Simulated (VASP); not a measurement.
Computed with PBE GGA, VASP's PBE PAW potentials (set 64) (plane waves; VASP 6.6.1).

VASP ran on this input.

### POSCAR
```
MnS
1
    5.1170184555     2.5523414050     2.5523414050
    2.5523414050     5.1170184555     2.5523414050
    2.5523414050     2.5523414050     5.1170184555
Mn S
2 2
Direct
  0.0000000000   0.0000000000   0.0000000000
  0.5000000000   0.5000000000   0.5000000000
  0.2500000000   0.2500000000   0.2500000000
  0.7500000000   0.7500000000   0.7500000000
```

**KPOINTS**
```
Automatic mesh
0
Gamma
8 8 8
0 0 0
```

INCAR:
```
ALGO=Normal
EDIFF=1E-7
ENCUT=480
GGA=PE
ISIF=2
ISMEAR=0
ISPIN=2
LASPH=.TRUE.
LCHARG=.FALSE.
LMAXMIX=4
LORBIT=10
LREAL=.FALSE.
LWAVE=.FALSE.
MAGMOM=4.1 -4.1 0.0 0.0
NELM=100
PREC=Accurate
SIGMA=0.05
SYSTEM=MnS
```

POTCAR, in this order: Mn_pv S (PBE.64 set). Program: vasp_std.

The run wrote:

### OUTCAR
```
 ion  position               nearest neighbor table
   1  0.000  0.000  0.000-   4 2.56   4 2.56   4 2.56   3 2.56   3 2.56   3 2.56
   2  0.500  0.500  0.500-   3 2.56   3 2.56   3 2.56   4 2.56   4 2.56   4 2.56
   3  0.250  0.250  0.250-   1 2.56   1 2.56   1 2.56   2 2.56   2 2.56   2 2.56
   4  0.750  0.750  0.750-   2 2.56   2 2.56   2 2.56   1 2.56   1 2.56   1 2.56
  LATTYP: Found a trigonal (rhomboedric) cell.
 ALAT       =     6.2620101540
 COS(alpha) =     0.8322595375
 Subroutine PRICEL returns following result:
  LATTYP: Found a trigonal (rhomboedric) cell.
 ALAT       =     3.6182837063
 COS(alpha) =     0.4975878445
 Subroutine GETGRP returns: Found 12 space group operations
The static configuration has the point symmetry D_3d.
The dynamic configuration has the point symmetry D_3d.
The overall configuration has the point symmetry D_3d.
 Subroutine INISYM returns: Found 12 space group operations
 Subroutine IBZKPT returns following result:
 Found     65 irreducible k-points:

 Following reciprocal coordinates:
            Coordinates               Weight
  0.000000  0.000000  0.000000      1.000000
  0.125000  0.000000  0.000000      6.000000
  0.250000  0.000000  0.000000      6.000000
...
```

File OSZICAR:
```
       N       E                     dE             d eps       ncg     rms          rms(c)
DAV:   1     0.364756450867E+03    0.36476E+03   -0.20780E+04  6476   0.170E+03
DAV:   2     0.379403338209E+01   -0.36096E+03   -0.35616E+03  6015   0.467E+02
DAV:   3    -0.294768130116E+02   -0.33271E+02   -0.32772E+02  8453   0.130E+02
DAV:   4    -0.305788816494E+02   -0.11021E+01   -0.10825E+01  6981   0.219E+01
DAV:   5    -0.306039925120E+02   -0.25111E-01   -0.25106E-01  7551   0.382E+00    0.165E+01
DAV:   6    -0.284875127452E+02    0.21165E+01   -0.27193E+01  7936   0.481E+01    0.155E+01
DAV:   7    -0.284352923278E+02    0.52220E-01   -0.24986E+00  7397   0.185E+01    0.879E+00
DAV:   8    -0.284467338391E+02   -0.11442E-01   -0.30532E-01  8124   0.499E+00    0.427E+00
DAV:   9    -0.284354651394E+02    0.11269E-01   -0.54854E-02  7933   0.233E+00    0.363E-01
DAV:  10    -0.284376172410E+02   -0.21521E-02   -0.10915E-02  7566   0.672E-01    0.214E-01
DAV:  11    -0.284377705968E+02   -0.15336E-03   -0.79114E-04  6777   0.233E-01    0.124E-01
DAV:  12    -0.284378235263E+02   -0.52929E-04   -0.31712E-04  7504   0.939E-02    0.914E-02
DAV:  13    -0.284378507240E+02   -0.27198E-04   -0.22652E-05  6575   0.475E-02    0.466E-02
DAV:  14    -0.284378566523E+02   -0.59283E-05   -0.20328E-05  6631   0.386E-02    0.125E-02
DAV:  15    -0.284378579908E+02   -0.13385E-05   -0.10479E-06  6883   0.105E-02    0.371E-03
DAV:  16    -0.284378580507E+02   -0.59922E-07   -0.15587E-07  5567   0.304E-03
   1 F= -.28437858E+02 E0= -.28437858E+02  d E =-.851287E-13  mag=    -0.0000
```

### OUTCAR
```
------------------------ aborting loop because EDIFF is reached ----------------------------------------
  FORCE on cell =-STRESS in cart. coord.  units (eV):
  Direction    XX          YY          ZZ          XY          YZ          ZX
  --------------------------------------------------------------------------------------
  Total        0.1146373      0.1146373      0.1146373     -0.0673055     -0.0673055     -0.0673055
  in kB        2.7317951      2.7317951      2.7317951     -1.6038822     -1.6038822     -1.6038822
  external PRESSURE =       2.7317951 kB  Pullay stress =       0.0000000 kB
  volume of cell :       67.23
      direct lattice vectors                 reciprocal lattice vectors
     5.117018456  2.552341405  2.552341405     0.292552118 -0.097360522 -0.097360522
     2.552341405  5.117018456  2.552341405    -0.097360522  0.292552118 -0.097360522
     2.552341405  2.552341405  5.117018456    -0.097360522 -0.097360522  0.292552118
 POSITION                                       TOTAL-FORCE (eV/Angst)
 -----------------------------------------------------------------------------------
      0.00000      0.00000      0.00000        -0.000000     -0.000000      0.000000
      5.11085      5.11085      5.11085        -0.000000      0.000000      0.000000
      2.55543      2.55543      2.55543         0.000000      0.000000      0.000000
      7.66628      7.66628      7.66628        -0.000000     -0.000000     -0.000000
 -----------------------------------------------------------------------------------
    total drift:                                0.000000     -0.000000     -0.000000
  FREE ENERGIE OF THE ION-ELECTRON SYSTEM (eV)
  ---------------------------------------------------
  free  energy   TOTEN  =       -28.4378580507 eV

  energy  without entropy=      -28.4378580507  energy(sigma->0) =      -28.43785805

 total charge

# of ion       s       p       d       tot
------------------------------------------
    1        0.218   6.173   4.969  11.361
    2        0.218   6.173   4.969  11.361
    3        1.326   2.422   0.000   3.747
    4        1.326   2.422   0.000   3.747
--------------------------------------------------
tot          3.088  17.190   9.939  30.216

 magnetization (x)

# of ion       s       p       d       tot
------------------------------------------
    1        0.017   0.015   4.107   4.139
    2       -0.017  -0.015  -4.107  -4.139
    3        0.000   0.000   0.000   0.000
    4        0.000   0.000   0.000   0.000
--------------------------------------------------
tot         -0.000   0.000   0.000  -0.000
```
(Selected blocks of OUTCAR.)

OUTCAR:
```
 val. band max:        6.8602026102   @ k =   0.5000   0.5000   0.5000

 cond. band min:       7.5388823073   @ k =   0.5000   0.0000   0.0000


 Fermi energy:         7.0892294586

 spin component 1

 k-point     1 :       0.0000    0.0000    0.0000
  band No.  band energies     occupation
      1     -43.3276      1.00000
      2     -43.3276      1.00000
      3     -43.3271      1.00000
      4     -38.8871      1.00000
      5     -38.8871      1.00000
      6     -38.8652      1.00000
      7      -7.5447      1.00000
      8      -6.0840      1.00000
      9       0.1813      1.00000
     10       2.6629      1.00000
     11       2.6629      1.00000
     12       4.1406      1.00000
     13       4.1406      1.00000
     14       4.3371      1.00000
     15       5.3982      1.00000
     16       5.3982      1.00000
     17       5.4363      1.00000
     18       5.5471      1.00000
     19       5.5471      1.00000
     20       8.0337      0.00000
     21       8.0338      0.00000
     22       8.1641      0.00000
     23       9.6618      0.00000

 k-point     2 :       0.1250    0.0000    0.0000
  band No.  band energies     occupation
      1     -43.3288      1.00000
      2     -43.3279      1.00000
      3     -43.3270      1.00000
      4     -38.8887      1.00000
      5     -38.8875      1.00000
      6     -38.8649      1.00000
      7      -7.3928      1.00000
      8      -6.0473      1.00000
      9       0.3973      1.00000
     10       2.5153      1.00000
     11       2.6958      1.00000
     12       3.7381      1.00000
     13       3.9874      1.00000
     14       4.2636      1.00000
     15       4.4578      1.00000
     16       5.0760      1.00000
     17       5.1909      1.00000
     18       5.7412      1.00000
     19       6.2433      1.00000
     20       7.9952      0.00000
     21       8.1933      0.00000
     22       8.1967      0.00000
     23       9.0098      0.00000
...
```

The compound is MnS in the rock salt, AFM-II order structure. It was relaxed first, which changed the volume by -5 %.
